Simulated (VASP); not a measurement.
OSZICAR of a VASP run on Mn:

File OSZICAR:
```
       N       E                     dE             d eps       ncg     rms           ort
SDA:   1    -0.487888241655E+01   -0.48789E+01    0.00000E+00    13   0.349E-02   0.000E+00
CGA:   2    -0.487949113522E+01   -0.60872E-03   -0.60917E-03    13   0.211E-02   0.202E-04
CGA:   3    -0.487972346629E+01   -0.23233E-03   -0.23135E-03    13   0.364E-03  -0.109E-04
CGA:   4    -0.487976587210E+01   -0.42406E-04   -0.42019E-04    13   0.856E-04  -0.535E-05
CGA:   5    -0.487978093962E+01   -0.15068E-04   -0.15064E-04    13   0.458E-04  -0.145E-05
CGA:   6    -0.487978928000E+01   -0.83404E-05   -0.83402E-05    13   0.175E-04   0.803E-07
CGA:   7    -0.487979242968E+01   -0.31497E-05   -0.31514E-05    13   0.696E-05   0.708E-06
CGA:   8    -0.487979396323E+01   -0.15336E-05   -0.15171E-05    13   0.300E-05   0.587E-06
CGA:   9    -0.487979469432E+01   -0.73109E-06   -0.72067E-06    13   0.118E-05   0.286E-06
   1 F= -.48797947E+01 E0= -.48797947E+01  d E =-.636038E-16  mag=     5.0000
```

Question: Which electronic solver shows in the log?

Answer: It is steepest descent (the opening step of the all-band solvers) and then all-band conjugate gradients (ALGO = All or Conjugate). The INCAR had ALGO = All.

Question: How was spin treated?

Answer: Collinear spin (ISPIN = 2): the summary line carries one mag value, 5.00 μB in the cell.

Question: Can the final energy be trusted as converged?

Answer: The calculation finished and met its thresholds. It stopped with EDIFF = 1E-6, NELM = 200 (PW91 GGA, plane waves, VASP's PBE PAW potentials (set 64)).

The cell is a free atom in a box. The total moment is imposed (NUPDOWN = 5) at the value of the free atom's high-spin ground state, 3d⁵4s².
